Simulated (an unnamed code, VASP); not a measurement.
# Cross-check of GaN between VASP and the unnamed code, part 3 of 3

One calculation is typed for both programs; each brings its own data sets. How far apart do they land? The cell is taken from a series of runs on this material, whose earlier steps may have relaxed, scaled, displaced or heated it; both programs get it as it stands.

VASP 6.6.1 and the unnamed code.

So far: VASP: zone-centre phonons, PBE, pair 1; the unnamed code: zone-centre phonons, PBE, pair 1; Differences; VASP: zone-centre phonons, PBE, pair 2; the unnamed code: zone-centre phonons, PBE, pair 2; Comparison.

## 8. VASP: zone-centre phonons, PBE, pair 3

Level of this step: PBE; plane waves and PAW (Ga_d, N) (VASP).

Second derivatives magnify differences that forces hide, and they need a tight electronic threshold.

The input, INCAR:

```
SYSTEM = GaN
PREC = Accurate
ENCUT = 600
EDIFF = 1E-08
NELM = 120
ISMEAR = 0
SIGMA = 0.01
LREAL = .FALSE.
ALGO = Normal
GGA = PE
NBANDS = 15
LORBIT = 11
LWAVE = .FALSE.
LCHARG = .FALSE.
ISIF = 2
IBRION = 8
LASPH = .TRUE.
GGA_COMPAT = .FALSE.
EFERMI = MIDGAP
NELMDL = -8
KPAR = 2
```

The input, POSCAR:

```
GaN
1.0
    3.2121250345      0.0000000000      0.0000000000
   -1.6060625173      2.8652353364      0.0000000000
    0.0000000000      0.0000000000     23.8000000000
Ga N
1 1
Direct
    0.3351095174      0.6702190348      0.4201680672
    0.6648904826      0.3297809652      0.4201680672
```

The input, KPOINTS:

```
Automatic mesh
0
Gamma
9 9 1
0 0 0
```

The projector-augmented-wave data sets are Ga_d and N (PBE family, release 64).

The run is started by

```bash
mpirun -np 2 vasp_std
```

Numbers of over 12 decimals in the logs are rounded to 6 here.

Output:

```text
[... set-up lines as in an earlier step ...]
 entering main loop
       N       E                     dE             d eps       ncg     rms          rms(c)
DAV:   1     0.119783410034E+03    0.11978E+03   -0.81078E+03   758   0.107E+03
DAV:   2     0.817290990579E+01   -0.11161E+03   -0.10272E+03   969   0.225E+02
DAV:   3    -0.131894774193E+02   -0.21362E+02   -0.21116E+02   903   0.915E+01
DAV:   4    -0.142169633769E+02   -0.10275E+01   -0.10257E+01   984   0.257E+01
[...]
DAV:  30    -0.114222351248E+02   -0.62131E-07   -0.77372E-09   669   0.975E-04    0.649E-05
DAV:  31    -0.114222351484E+02   -0.23624E-07   -0.39603E-09   662   0.515E-04    0.106E-04
DAV:  32    -0.114222351552E+02   -0.68139E-08   -0.11286E-09   704   0.319E-04
   1 F= -.11422235E+02 E0= -.11422235E+02  d E =0.000000E+00
 Linear response reoptimize wavefunctions to high precision
DAV:   1    -0.114222351563E+02   -0.11228E-08   -0.29705E-10   676   0.171E-04
DAV:   2    -0.114222351563E+02   -0.63665E-11   -0.11134E-10   718   0.937E-05
 Linear response DOF=           6
 Linear response progress:
[...]
RMM:  14    -0.231558181474E+00   -0.30152E-07   -0.32447E-09  1647   0.490E-05    0.264E-06
RMM:  15    -0.231558162378E+00    0.19097E-07   -0.43832E-09  1555   0.349E-05    0.913E-07
RMM:  16    -0.231558168745E+00   -0.63676E-08   -0.99691E-09  1608   0.355E-05    0.916E-07
 first order change of Fermi-energy  -0.12877E-01
 force on displaced ion       2 direction 2 :   0.000 -17.773   0.000
 Linear response progress:
  Degree of freedom:   6/  6
       N       E                     dE             d eps       ncg     rms          rms(c)
RMM:   1    -0.256025427151E+00   -0.25603E+00    0.17440E-01  1437   0.294E+00
RMM:   2    -0.258106379936E+00   -0.20810E-02   -0.65912E-03  1306   0.710E-01    0.114E-01
RMM:   3    -0.258877123911E+00   -0.77074E-03   -0.14377E-03  1518   0.249E-01    0.532E-02
RMM:   4    -0.259829939038E+00   -0.95282E-03   -0.58616E-04  1520   0.131E-01    0.140E-02
[...]
RMM:  15    -0.259829207795E+00    0.16149E-07   -0.13276E-09  1630   0.592E-05    0.496E-06
RMM:  16    -0.259829177417E+00    0.30378E-07   -0.54230E-09  1599   0.489E-05    0.137E-06
RMM:  17    -0.259829175011E+00    0.24065E-08    0.14620E-08  1511   0.279E-05    0.141E-06
 first order change of Fermi-energy  -0.14815E-03
 force on displaced ion       2 direction 3 :  -0.000   0.004  -3.609
 Linear response finished
```

Parts of OUTCAR (step 8):

```text
  Total       -0.9271029     -2.2636130     -0.0345728      0.0000000      0.0000000      0.0000000
  in kB       -6.7812356    -16.5570539     -0.2528806      0.0000000      0.0000000      0.0000000
  external PRESSURE =      -7.8637234 kB  Pullay stress =       0.0000000 kB

 POSITION                                       TOTAL-FORCE (eV/Angst)
 -----------------------------------------------------------------------------------
     -0.00000      1.92034     10.00000         0.000000     -0.003792      0.000000
      1.60606      0.94490     10.00000        -0.000000      0.003792      0.000000
 -----------------------------------------------------------------------------------
    total drift:                               -0.000002     -0.000383     -0.000156

[... 1 part as in an earlier step ...]

[... 1 further part left out ...]
```

## 9. The unnamed code: zone-centre phonons, PBE, pair 3

The same cell, functional and mesh now go to the unnamed code, which takes its cutoff from its data sets.

The cell is taken from a series of runs on this material, whose earlier steps may have relaxed, scaled, displaced or heated it; both programs get it as it stands.

The input, input.yaml:

```yaml
crystal:
  lattice:
    - [3.2121250345, 0.0, 0.0]
    - [-1.6060625173, 2.8652353364, 0.0]
    - [0.0, 0.0, 23.8]
  atoms:
    - { symbol: Ga, position: [0.3351095174, 0.6702190348, 0.4201680672] }
    - { symbol: "N", position: [0.6648904826, 0.3297809652, 0.4201680672] }
  periodic: [true, true, false]
kpoints:
  mp_grid: { grid: [9, 9, 1] }
hamiltonian:
  xc: pbe
  pseudopotentials: { kind: paw, paw: { folder: soft_1 } }
scf:
  occupations: { method: fixed }
output:
  eigenvalues: true
phonons:
  method: dfpt
```

The run is started by

```bash
dft run input.yaml --threads 4 --pin off --max-ram 16384MiB --backend cpu --events-out ev --progress --plain --runs-dir out
```

Output:

```text
[...]
Crystal: 2 atoms, lattice volume = 219.043 Å³
Basis set: ecut = 420 eV, 4359 PW (Γ), exchange–correlation on 48×48×320 points (8 copies of the dense FFT grid, shifted against one another)
Bands: 13, of which v1, the nominal top of the filled ones, is band 9 counted from 1 (8 counted from 0)
Symmetry: 4 space group operations
[...]
k-point 24: bands = [... 5 lower, -16.8428, -10.2363, -8.2163, -5.9382, -0.1345, 0.3234, 2.4396, 2.8483]
  ° read free of the cell's end (the report's vacuum.weakly_bound_levels)
[...]
ASR residual: 6.492e-4 → 0.000e0 eV/Å²; symmetrization residual: 2.680e-6 eV/Å²
[...]
ASR residual per site (eV/Å²): 6.49e-4 5.16e-4
  Γ frequencies (cm⁻¹): 0.00 0.00 0.00 291.90 649.28 652.33
[...]
[key lines of the parts left out:]
SCF converged after 11 iterations
Free energy (F): -4167.178984 eV
Fermi energy:    -5.307633 eV
```

Run time: 6.3 s. Hardware: 4 threads of AMD EPYC 9R45 (Zen 5), shared host; peak memory 0.75 GiB.

## 10. Differences

The two programs side by side:

| quantity | unnamed code | VASP | difference |
| --- | --- | --- | --- |
| optical mode 1 (cm⁻¹) | 291.9 | 290.3 | +0.55 % |
| optical mode 2 (cm⁻¹) | 649.3 | 643.7 | +0.86 % |
| optical mode 3 (cm⁻¹) | 652.3 | 646.6 | +0.88 % |

Modes are paired by rising frequency, not by their patterns, so a pair may set unlike modes beside each other; they are those without the splitting of longitudinal modes. Where the cell holds vacuum, a pressure given here is an average over it and none of the material.

## 11. What came out

| Quantity | Value |
| --- | --- |
| r.m.s. difference of the optical zone-centre modes, each program's sorted by frequency (zone-centre phonons, PBE, pair 1) | 5.0 cm⁻¹ |
| difference in optical mode 3 (zone-centre phonons, PBE, pair 1) | +0.9 % |
| r.m.s. difference of the optical zone-centre modes, each program's sorted by frequency (zone-centre phonons, PBE, pair 2) | 4.7 cm⁻¹ |
| difference in optical mode 2 (zone-centre phonons, PBE, pair 2) | +0.9 % |
| r.m.s. difference of the optical zone-centre modes, each program's sorted by frequency (zone-centre phonons, PBE, pair 3) | 4.7 cm⁻¹ |
| difference in optical mode 3 (zone-centre phonons, PBE, pair 3) | +0.9 % |

The r.m.s. difference of the optical zone-centre modes, each program's sorted by frequency is 5.0 cm⁻¹ (zone-centre phonons, PBE, pair 1). Among the rows given in per cent, the largest difference of the zone-centre phonons, PBE, pair 1 pair is in optical mode 3, +0.9 %. Among the rows given in per cent, the largest difference of the zone-centre phonons, PBE, pair 2 pair is in optical mode 2, +0.9 %. Among the rows given in per cent, the largest difference of the zone-centre phonons, PBE, pair 3 pair is in optical mode 3, +0.9 %. 5 further pairs of this series are not shown here. Such differences can come from data sets, numerical settings and the points named under the comparisons, not from the functional's error against experiment.

[Lines on the potential files, build, host, timing and source positions are cut from VASP's logs without a mark.]

[Logs are printed without paths, hosts, clocks, repeated set-up lines and the standing remarks that a program may print on its own settings, such as how far it seeks lower states.]

[Hosts, paths, dates, database ids (printed as entryN), source tags and the programs' standing remarks are cut or masked in the printed files.]

[VASP runs that did not converge can be left out without a line of their own.]
